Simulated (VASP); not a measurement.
Data:

```yaml
crystal:
  lattice:
    - [0.00000, 2.51579, 2.51579]
    - [2.51579, 0.00000, 2.51579]
    - [2.51579, 2.51579, 0.00000]
  atoms:
    - { symbol: Eu, position: [0.00000, 0.00000, 0.00000] }
    - { symbol: O, position: [0.50000, 0.50000, 0.50000] }
```

Calculation: PBE GGA with D4 dispersion, VASP's PBE PAW potentials (set 64) (plane waves; VASP). Numerical set-up: 520 eV cut-off, 9×9×9 Γ-centred mesh, Gaussian smearing of 0.050 eV, potentials Eu_2 O.

The 4f electrons are frozen in the core of the lanthanide potential, so 4f levels, which can set the real gap, and their magnetism are missing.

Question: Give the stress tensor in GPa (positive for a compressed cell).

Answer: 
```
-6.01   0.00   0.00
 0.00  -6.01   0.00
 0.00   0.00  -6.01
```
The pressure is its mean diagonal, -6.01 GPa.

The compound is EuO in the rock salt structure. This cell is one point of a volume scan, at 1.06 of the reference volume.
